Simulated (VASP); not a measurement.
GaF:

```
Ga F
1.0
     0.00000    2.57696    2.57696
     2.57696    0.00000    2.57696
     2.57696    2.57696    0.00000
Ga F
1 1
Cartesian
  1.2885 1.2885 1.2885
  0.0000 0.0000 0.0000
```

The cell was built by a generator and needn't be a form met in nature.

| Item | Value |
| --- | --- |
| Program | VASP 6.6.1 |
| Task | relaxation of cell and atoms |
| Functional | BLYP |
| Potentials or basis | VASP PAW PBE potentials, release 64 (Ga_d, F) |
| Cutoff | 600 eV |
| k mesh | 9 × 9 × 9 |
| Occupations | fermi-dirac, width 0.05 eV |
| Spin | no spin polarisation |

At the start: pressure 17.6 GPa; volume 17.11 Å³/atom.

Task: Where does the relaxation end?

Result: Over 4 steps the energy falls by 286.2 meV/atom and the volume is 23.84 Å³/atom (+39.3 %); space group F-43m (No. 216, to 0.05 Å).

Step by step:
| step | energy change (eV) | largest force (eV/Å) | pressure (GPa) | volume (Å³) |
| --- | --- | --- | --- | --- |
| 1 | 0.0000 | 0.0000 | 17.60 | 34.23 |
| 2 | -0.5486 | 0.0000 | 2.50 | 44.41 |
| 3 | -0.5713 | 0.0000 | 0.52 | 46.95 |
| 4 | -0.5724 | 0.0000 | 0.03 | 47.68 |

Final structure:
```xyz
2
Lattice="0.0000 2.8781 2.8781 2.8781 0.0000 2.8781 2.8781 2.8781 0.0000" Properties=species:S:1:pos:R:3 pbc="T T T"
Ga    1.4391    1.4391    1.4391
F     0.0000    0.0000    0.0000
```

Caveat: the volume moved by over 15 % at a fixed basis, so the end points are rough; the PAW data sets were made with another functional, which shifts forces and pressure a little.

Run time: the BLYP cell relaxation behind this (2 atoms in its input) took 64 s of wall time on one MPI rank of Intel Xeon Platinum 8488C (Sapphire Rapids). The command was `mpirun -np 1 vasp_std > vasp.out`. The host was shared with other jobs, which can slow a run.
